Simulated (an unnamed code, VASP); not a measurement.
# Cross-check of SnTe between VASP and the unnamed code

Wanted: the spread between two codes on one cell, functional and k mesh. The cell is taken from a series of runs on this material, whose earlier steps may have relaxed, scaled, displaced or heated it; both programs get it as it stands.

Method: plane waves, with VASP 6.6.1 beside it; HSE06, in the unnamed code.

## Step 1: The starting structure

The cell holds 8 atoms: 4 Sn and 4 Te. Its edges and angles: a = 4.700 Å, b = 4.545 Å, c = 41.600 Å, α = 90.0°, β = 90.0°, γ = 90.0°. Vacuum lies along c.

Coordinates:

```xyz
8
Lattice="4.6996 0.0000 0.0000 0.0000 4.5447 0.0000 0.0000 0.0000 41.6000" Properties=species:S:1:pos:R:3
Sn    0.3732    1.1362   16.2449
Sn    2.7321    3.4085   19.1524
Sn    4.3264    3.4085   25.3551
Sn    1.9675    1.1362   22.4476
Te    2.4321    3.4085   16.2118
Te    0.0743    1.1362   19.1564
Te    2.2675    1.1362   25.3882
Te    4.6253    3.4085   22.4436
```

## Step 2: VASP: single point, HSE06

With cell and atoms fixed, the geometry can't cause a difference; cores, projectors, grids and the points listed under the comparison can.

Lines of VASP's logs that name or quote its potential files are left out.

The run reads the wave functions of an earlier VASP run, which isn't shown here.

Input file INCAR:

```
SYSTEM = SnTe
PREC = Accurate
ENCUT = 400
EDIFF = 1E-06
NELM = 100
ISMEAR = 0
SIGMA = 0.01
LREAL = .FALSE.
ALGO = Normal
LHFCALC = .TRUE.
AEXX = 0.25
GGA = PE
HFSCREEN = 0.208
LASPH = .TRUE.
NBANDS = 49
PRECFOCK = Fast
LORBIT = 11
LWAVE = .FALSE.
LCHARG = .FALSE.
KPAR = 2
NCORE = 8
ISIF = 2
LDIPOL = .TRUE.
IDIPOL = 3
DIPOL = 0.5 0.5 0.5
LVHAR = .TRUE.
```

Input file POSCAR:

```
SnTe
1.0
    4.6996032096      0.0000000000      0.0000000000
    0.0000000000      4.5447197930      0.0000000000
    0.0000000000      0.0000000000     41.6000000000
Sn Te
4 4
Direct
    0.0794067284      0.2500000000      0.3905027063
    0.5813456068      0.7500000000      0.4603945484
    0.9205932716      0.7500000000      0.6094972937
    0.4186543932      0.2500000000      0.5396054516
    0.5175061868      0.7500000000      0.3897058826
    0.0158126123      0.2500000000      0.4604911314
    0.4824938132      0.2500000000      0.6102941174
    0.9841873877      0.7500000000      0.5395088686
```

Input file KPOINTS:

```
Automatic mesh
0
Gamma
4 4 1
0 0 0
```

Potentials, in the order of the species: Sn_d and Te (PBE family, release 64).

Launch:

```sh
$ mpirun -np 16 vasp_std
```

Numbers of over 12 decimals in the logs are rounded to 6 here.

The program printed:

```text
[banner, memory and clock lines left out]
running   16 mpi-ranks, on    1 nodes
 distrk:  each k-point on    8 cores,    2 groups
 distr:  one band on    8 cores,    1 groups

 POSCAR found type information on POSCAR SnTe
 POSCAR found :  2 types and       8 ions
 LDA part: xc-table for (Slater+PW92), standard interpolation
 found WAVECAR, reading the header
 POSCAR, INCAR and KPOINTS ok, starting setup
 FFT: planning ... GRIDC
 FFT: planning ... GRID_SOFT
 FFT: planning ... GRID
 reading WAVECAR
 the WAVECAR file was read successfully
 initial charge from wavefunction
 entering main loop
       N       E                     dE             d eps       ncg     rms          rms(c)
DAV:   1    -0.358015992747E+02   -0.35802E+02   -0.43933E+00   962   0.106E+01    0.190E+01
DAV:   2    -0.358370749679E+02   -0.35476E-01   -0.17007E-01  1247   0.197E+00    0.129E+01
DAV:   3    -0.358321425694E+02    0.49324E-02   -0.98596E-03  1213   0.450E-01    0.801E+00
DAV:   4    -0.358313274058E+02    0.81516E-03   -0.32423E-03  1173   0.242E-01    0.483E+00
DAV:   5    -0.358312210446E+02    0.10636E-03   -0.52617E-04  1083   0.122E-01    0.290E+00
DAV:   6    -0.358311442778E+02    0.76767E-04   -0.83618E-05  1150   0.556E-02    0.174E+00
DAV:   7    -0.358311231793E+02    0.21099E-04   -0.37789E-05  1006   0.279E-02    0.104E+00
DAV:   8    -0.358311231214E+02    0.57853E-07   -0.11408E-05   858   0.130E-02    0.622E-01
DAV:   9    -0.358311258273E+02   -0.27059E-05   -0.25647E-06   797   0.765E-03    0.375E-01
DAV:  10    -0.358311283704E+02   -0.25431E-05   -0.92827E-07   585   0.570E-03    0.226E-01
DAV:  11    -0.358311301857E+02   -0.18153E-05   -0.52278E-07   604   0.429E-03    0.136E-01
DAV:  12    -0.358311314168E+02   -0.12311E-05   -0.25655E-07   522   0.343E-03    0.819E-02
DAV:  13    -0.358311322092E+02   -0.79239E-06   -0.14031E-07   538   0.244E-03
   1 F= -.35831132E+02 E0= -.35831132E+02  d E =-.266687E-13
```

From OUTCAR (step 2):

```text
ion  position               nearest neighbor table
   1  0.079  0.250  0.391-   6 2.93   5 3.07   5 3.07   5 3.48   5 3.48
   2  0.581  0.750  0.460-   5 2.96   6 3.05   6 3.05   6 3.50   6 3.50
   3  0.921  0.750  0.609-   8 2.93   7 3.07   7 3.07   7 3.48   7 3.48
   4  0.419  0.250  0.540-   7 2.96   8 3.05   8 3.05   8 3.50   8 3.50
   5  0.518  0.750  0.390-   2 2.96   1 3.07   1 3.07   1 3.48   1 3.48
   6  0.016  0.250  0.460-   1 2.93   2 3.05   2 3.05   2 3.50   2 3.50
   7  0.482  0.250  0.610-   4 2.96   3 3.07   3 3.07   3 3.48   3 3.48
   8  0.984  0.750  0.540-   3 2.93   4 3.05   4 3.05   4 3.50   4 3.50

  LATTYP: Found a simple orthorhombic cell.
 ALAT       =     4.5447197930
 B/A-ratio  =     1.0340798605
 C/A-ratio  =     9.1534796192

 Subroutine GETGRP returns: Found  4 space group operations
 (whereof  2 operations were pure point group operations)

The static configuration has the point symmetry S_2 .
 The point group associated with its full space group is C_2h.

 Found      9 irreducible k-points:

   k-points           NKPTS =      9   k-points in BZ     NKDIM =     16   number of bands    NBANDS=     49

   dimension x,y,z NGX =    32 NGY =   30 NGZ =  280
   dimension x,y,z NGXF=    64 NGYF=   60 NGZF=  560

   ENCUT  =  400.0 eV  29.40 Ry    5.42 a.u.   7.66  7.41 67.84*2*pi/ulx,y,z

   NELECT =      80.0000    total number of electrons

 k-points in reciprocal lattice and weights: Automatic mesh
   0.00000000  0.00000000  0.00000000       0.062
   0.25000000  0.00000000  0.00000000       0.125
   0.50000000  0.00000000  0.00000000       0.062
   0.00000000  0.25000000  0.00000000       0.125
   0.25000000  0.25000000  0.00000000       0.250
   0.50000000  0.25000000  0.00000000       0.125
   0.00000000  0.50000000  0.00000000       0.062
   0.25000000  0.50000000  0.00000000       0.125
   0.50000000  0.50000000  0.00000000       0.062

  exchange ACFDT corr.  =         0.00000000  see jH, gK, PRB 81, 115126

 dipolmoment           0.000000      0.000000      0.000002 electrons x Angstroem

 average (electrostatic) potential at core
       1-102.3401       2-102.3920       3-102.3401       4-102.3919       5 -91.5590
       6 -91.6662       7 -91.5590       8 -91.6662

 E-fermi :  -1.7308

 k-point     1 :       0.0000    0.0000    0.0000
  band No.  band energies     occupation
    ...
     36      -3.4865      2.00000
     37      -3.3781      2.00000
     38      -3.2768      2.00000
     39      -2.4559      2.00000
     40      -2.1770      2.00000
     41      -0.1654      0.00000
     42       1.2076      0.00000
     43       1.4385      0.00000
     44       1.5015      0.00000
     45       2.0098      0.00000
    ...

 k-point     2 :       0.2500    0.0000    0.0000
  band No.  band energies     occupation
    ...
     36      -3.0297      2.00000
     37      -2.7823      2.00000
     38      -2.6994      2.00000
     39      -2.2550      2.00000
     40      -2.0404      2.00000
     41      -0.1642      0.00000
     42       0.5115      0.00000
     43       0.7162      0.00000
     44       0.8048      0.00000
     45       1.2141      0.00000
    ...

 k-point     3 :       0.5000    0.0000    0.0000
  band No.  band energies     occupation
    ...
     36      -3.1363      2.00000
     37      -2.1911      2.00000
     38      -1.9809      2.00000
     39      -1.8167      2.00000
     40      -1.7790      2.00000
     41      -0.2390      0.00000
     42      -0.0788      0.00000
     43      -0.0688      0.00000
     44       0.1650      0.00000
     45       0.1801      0.00000
    ...

  Total       -2.1665352     -2.0597762     -2.2650124      0.0000000      0.0000000     -0.0595721
  in kB       -3.9067418     -3.7142316     -4.0843179      0.0000000      0.0000000     -0.1074216
  external PRESSURE =      -3.9017637 kB  Pullay stress =       0.0000000 kB

  energy-cutoff  :      400.00
  volume of cell :      888.51
      direct lattice vectors                 reciprocal lattice vectors
     4.699603210  0.000000000  0.000000000     0.212783921  0.000000000  0.000000000
     0.000000000  4.544719793  0.000000000     0.000000000  0.220035568  0.000000000
     0.000000000  0.000000000 41.600000000     0.000000000  0.000000000  0.024038462

 POSITION                                       TOTAL-FORCE (eV/Angst)
 -----------------------------------------------------------------------------------
      0.37318      1.13618     16.24491         0.105112      0.000000      0.171265
      2.73209      3.40854     19.15241         0.101032     -0.000000     -0.192686
      4.32642      3.40854     25.35509        -0.105112     -0.000000     -0.171265
      1.96751      1.13618     22.44759        -0.101032     -0.000000      0.192686
      2.43207      3.40854     16.21176        -0.104798     -0.000000      0.224154
      0.07431      1.13618     19.15643        -0.077779     -0.000000     -0.240203
      2.26753      1.13618     25.38824         0.104798     -0.000000     -0.224154
      4.62529      3.40854     22.44357         0.077779     -0.000000      0.240203
 -----------------------------------------------------------------------------------
    total drift:                               -0.000010      0.000000      0.000084

  FREE ENERGIE OF THE ION-ELECTRON SYSTEM (eV)
  ---------------------------------------------------
  free  energy   TOTEN  =       -35.8311322092 eV

  energy  without entropy=      -35.8311322092  energy(sigma->0) =      -35.83113221

 vacuum level on the upper side and lower side of the slab         3.016         3.016

 total charge
# of ion       s       p       d       tot
------------------------------------------
    1        1.392   0.735   9.976  12.103
    2        1.387   0.728   9.979  12.094
    3        1.392   0.735   9.976  12.103
    4        1.387   0.728   9.979  12.094
    5        1.341   2.112   0.021   3.474
    6        1.344   2.107   0.025   3.476
    7        1.341   2.112   0.021   3.474
    8        1.344   2.107   0.025   3.476
--------------------------------------------------
tot         10.927  11.365  40.001  62.293

[... 3 further parts left out ...]
```

The gap is read on the k-mesh alone, so it is an upper bound where the band edges lie off the mesh. The k-mesh is coarse for exact exchange; levels may shift by about 0.1 eV on a finer one.

(Continued in part 2 of 2.)

[Lines on the potential files, build, host, timing and source positions are cut from VASP's logs without a mark.]

[Logs are printed without paths, hosts, clocks, repeated set-up lines and the standing remarks that a program may print on its own settings, such as how far it seeks lower states.]

[Hosts, paths, dates, database ids (printed as entryN), source tags and the programs' standing remarks are cut or masked in the printed files.]

[VASP runs that did not converge can be left out without a line of their own.]
